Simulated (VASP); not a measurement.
A convergence study with VASP on CdSe (space group no. 216 when undisturbed): a few settings are varied, all else stays as given below, so the limit is that of these other settings. One atom is moved off its site, so that forces are finite.

```
CELL_PARAMETERS angstrom
      0.00000     3.04013     3.04013
      3.04013     0.00000     3.04013
      3.04013     3.04013     0.00000
ATOMIC_POSITIONS crystal
  Cd 0.00475 0.00475 0.00475
  Se 0.25000 0.25000 0.25000
```

Computed with LDA (Ceperley-Alder, Perdew-Zunger), VASP's LDA PAW potentials (set 64) (plane waves; VASP 6.6.1). The last row used: 300 eV cut-off, 7×7×7 Γ-centred mesh, Fermi-Dirac smearing of 0.010 eV, potentials Cd Se.

```json
[
 {"setting": "NBANDS = 9", "pressure (GPa)": "-1.47", "irreducible k-points": "44"},
 {"setting": "NBANDS = 10", "pressure (GPa)": "-1.48", "irreducible k-points": "44"},
 {"setting": "NBANDS = 11", "pressure (GPa)": "-1.47", "irreducible k-points": "44"},
 {"setting": "NBANDS = 12", "pressure (GPa)": "-1.46", "irreducible k-points": "44"},
 {"setting": "NBANDS = 13", "pressure (GPa)": "-1.46", "irreducible k-points": "44"},
 {"setting": "NBANDS = 15", "pressure (GPa)": "-1.47", "irreducible k-points": "44"},
 {"setting": "NBANDS = 19", "pressure (GPa)": "-1.47", "irreducible k-points": "44"},
 {"setting": "NBANDS = 25", "pressure (GPa)": "-1.47", "irreducible k-points": "44"},
 {"setting": "NBANDS = 41", "pressure (GPa)": "-1.47", "irreducible k-points": "44"}
]
```

VASP warned of too few bands at NBANDS = 9.

Left out are rungs that failed or repeat a setting and relaxations that didn't move; long series are thinned to 24 rows.

The structure is a typed CdSe crystal (space group no. 216). The cell was not relaxed at this level, it is distorted from the ideal structure.
